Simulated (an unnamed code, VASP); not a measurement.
# H4C3O3 (liquid ethylene carbonate at 313 K): VASP beside the unnamed code, part 2 of 2

One calculation is typed for both programs; each brings its own data sets. How far apart do they land? Of the first pair: The structure shown is the start of the unnamed-code relaxation below; VASP solves that cell, so the two are compared at the walk's first step.

VASP 6.6.1 and the unnamed code.

So far. Step 3 (VASP: single point, r2SCAN with D4, start cell, pair 1): The run ends at a pressure of 0.94 GPa, with forces up to 4.6 eV/Å.

## (5) the unnamed code: relaxation, r2SCAN with D4

This run makes the geometry at which the two programs are then compared. The cell compared in this pair holds 1043.00 Å³, against 1217.66 Å³ for the pair before.

The structure compared here is the end of the unnamed-code relaxation.

This is the run of step 2 again, met here at its other cell.

## (6) VASP: single point, r2SCAN with D4, relaxed cell, pair 2

The same cell, functional and mesh now go to VASP, with its own data sets.

INCAR

```
SYSTEM = H4C3O3
PREC = Accurate
ENCUT = 660
EDIFF = 1E-06
NELM = 120
ISMEAR = 0
SIGMA = 0.01
LREAL = Auto
ALGO = Normal
METAGGA = R2SCAN
IVDW = 13
VDW_S6 = 1
VDW_S8 = 0.6018749
VDW_A1 = 0.51559235
VDW_A2 = 5.77342911
LASPH = .TRUE.
NBANDS = 264
LORBIT = 11
LWAVE = .FALSE.
LCHARG = .FALSE.
ISIF = 2
GGA_COMPAT = .FALSE.
EFERMI = MIDGAP
LMIXTAU = .TRUE.
NCORE = 2
```

POSCAR

```
H4C3O3
1.0
    9.6083710000     -0.2554270000      0.1616830000
   -0.2554270000      9.4632060000     -0.0442460000
    0.1616830000     -0.0442460000     11.4820020000
O C H
33 33 44
Direct
    0.3908600000      0.0381600000      0.9405300000
    0.3063700000      0.0486500000      0.1244300000
    0.5349300000      0.0581200000      0.0912000000
    0.5841500000      0.3622200000      0.3514800000
    0.7629700000      0.2607300000      0.4342800000
    0.7576600000      0.4945400000      0.4309400000
    0.3884400000      0.7522400000      0.1420400000
    0.3923300000      0.7224200000      0.3353700000
    0.2938400000      0.5546400000      0.2247100000
    0.7368300000      0.8082100000      0.9331100000
    0.7250200000      0.7831400000      0.1277000000
    0.6860100000      0.5954300000      0.0146100000
    0.9351600000      0.3917900000      0.2170100000
    0.0332500000      0.4917300000      0.0563800000
    0.1300000000      0.3092200000      0.1352200000
    0.2060400000      0.5332600000      0.6982800000
    0.3038700000      0.3305900000      0.7407100000
    0.2276900000      0.3633500000      0.5631800000
    0.0864000000      0.7663300000      0.3338300000
    0.9839400000      0.9733800000      0.3195400000
    0.0298800000      0.8490400000      0.1592100000
    0.5598100000      0.5054700000      0.6505400000
    0.4767800000      0.5872700000      0.8222700000
    0.5087600000      0.7333800000      0.6728400000
    0.9011500000      0.5414200000      0.7952800000
    0.9775400000      0.7273200000      0.6851000000
    0.0307000000      0.7227600000      0.8718500000
    0.4767800000      0.0117700000      0.4710000000
    0.6617100000      0.8770300000      0.4448800000
    0.6404600000      0.0071900000      0.6054600000
[... 74 atom lines left out ...]
    0.8544200000      0.0245900000      0.5987400000
    0.7778900000      0.9013600000      0.7023900000
    0.7435700000      0.2261000000      0.0205800000
    0.8071700000      0.3945000000      0.9619300000
    0.6402000000      0.3505600000      0.8140500000
    0.6260700000      0.1644800000      0.8440600000
```

KPOINTS

```
Automatic mesh
0
Gamma
1 1 1
0 0 0
```

Potentials, in the order of the species: O, C and H (PBE family, release 64).

Run with:

```sh
mpirun -np 8 vasp_gam
```

Log:

```text
[banner, memory and clock lines left out]
running    8 mpi-ranks, on    1 nodes
[...]
[... a notice as in an earlier step ...]

 LDA part: xc-table for (None), standard interpolation
 POSCAR, INCAR and KPOINTS ok, starting setup
[...]
entering main loop
       N       E                     dE             d eps       ncg     rms          rms(c)
DAV:   1     0.335269586047E+04    0.33527E+04   -0.24888E+05   536   0.169E+03
DAV:   2    -0.556866479300E+03   -0.39096E+04   -0.37227E+04   656   0.369E+02
DAV:   3    -0.893895151306E+03   -0.33703E+03   -0.33371E+03   648   0.111E+02
DAV:   4    -0.900802959060E+03   -0.69078E+01   -0.68738E+01   648   0.170E+01
[...]
DAV:  27    -0.743336810410E+03    0.14305E-05   -0.11175E-06   376   0.348E-03    0.971E-04
DAV:  28    -0.743336812230E+03   -0.18197E-05   -0.12211E-06   376   0.323E-03    0.700E-04
DAV:  29    -0.743336812538E+03   -0.30836E-06   -0.36687E-07   368   0.184E-03
   1 F= -.74640436E+03 E0= -.74640436E+03  d E =0.000000E+00
```

Hardware: 8 MPI ranks of Intel Xeon Platinum 8488C (Sapphire Rapids), shared host.

OUTCAR, selected parts (step 6):

```text
  FREE ENERGIE OF THE ION-ELECTRON SYSTEM (eV)
  ---------------------------------------------------
  free  energy   TOTEN  =      -746.4043567530 eV

  energy  without entropy=     -746.4043567530  energy(sigma->0) =     -746.40435675
```

The run ends at a pressure of 0.74 GPa, with forces up to 0.62 eV/Å.

## (7) Comparison

What differs besides the data sets and the points named for the pairs above, as far as they apply: the cutoff is 500 eV in the unnamed code and 660 eV in VASP (PREC = Accurate, projectors in real space). Total energies have different zeros and are not compared.

The two programs side by side:

| quantity | unnamed code | VASP | difference |
| --- | --- | --- | --- |
| pressure (GPa) | -0.04 | 0.74 | -0.78 |
| gap on the k mesh (eV) | 6.726 | 6.726 | -0.001 |

Forces on 8 of the 110 atoms, those with the largest forces and the largest differences (eV/Å; atoms numbered as in POSCAR):

| atom | unnamed code x, y, z | VASP x, y, z |
| --- | --- | --- |
| O7 | 0.002, 0.006, 0.015 | 0.130, 0.323, -0.470 |
| O10 | 0.005, -0.006, 0.005 | 0.083, 0.340, -0.485 |
| O16 | 0.003, -0.006, 0.005 | -0.185, 0.543, 0.161 |
| O19 | -0.023, 0.044, -0.024 | 0.228, -0.386, 0.320 |
| O22 | -0.007, -0.006, 0.002 | 0.193, -0.454, -0.334 |
| O25 | 0.002, 0.003, 0.006 | -0.293, -0.545, 0.061 |
| O28 | 0.008, -0.002, -0.003 | -0.527, 0.224, -0.206 |
| O31 | -0.003, 0.001, -0.007 | 0.477, -0.167, -0.313 |

The forces differ by 134 meV/Å r.m.s., where the r.m.s. force is 0.007 eV/Å in the unnamed code and 0.132 eV/Å in VASP: the atoms lie near their places of rest in the unnamed code, so a percentage would say little (all taken over all components). A gap on the mesh is an upper bound, since the band edges may lie between its points.

## (8) Summary of results

```yaml
r_m_s_force_difference_single_point_r2scan_with_d4_start_cell_pair_1: 11 % of the r.m.s. force
r_m_s_force_difference_single_point_r2scan_with_d4_relaxed_cell_pair_2: 134 meV/Å
difference_in_pressure_single_point_r2scan_with_d4_relaxed_cell_pair_2: -0.78 GPa
```

In words: The r.m.s. force difference is 134 meV/Å (single point, r2SCAN with D4, relaxed cell, pair 2), beyond the 12 meV/Å picked in this series as the mark of a large difference. What causes the difference of the single point, r2SCAN with D4, start cell, pair 1 pair stays open here. What causes the difference of the single point, r2SCAN with D4, relaxed cell, pair 2 pair stays open here. How closely two codes agree says nothing of how well the functional describes the real material.

[Lines on the potential files, build, host, timing and source positions are cut from VASP's logs without a mark.]

[Logs are printed without paths, hosts, clocks, repeated set-up lines and the standing remarks that a program may print on its own settings, such as how far it seeks lower states.]

[Hosts, paths, dates, database ids (printed as entryN), source tags and the programs' standing remarks are cut or masked in the printed files.]

[VASP runs that did not converge can be left out without a line of their own.]
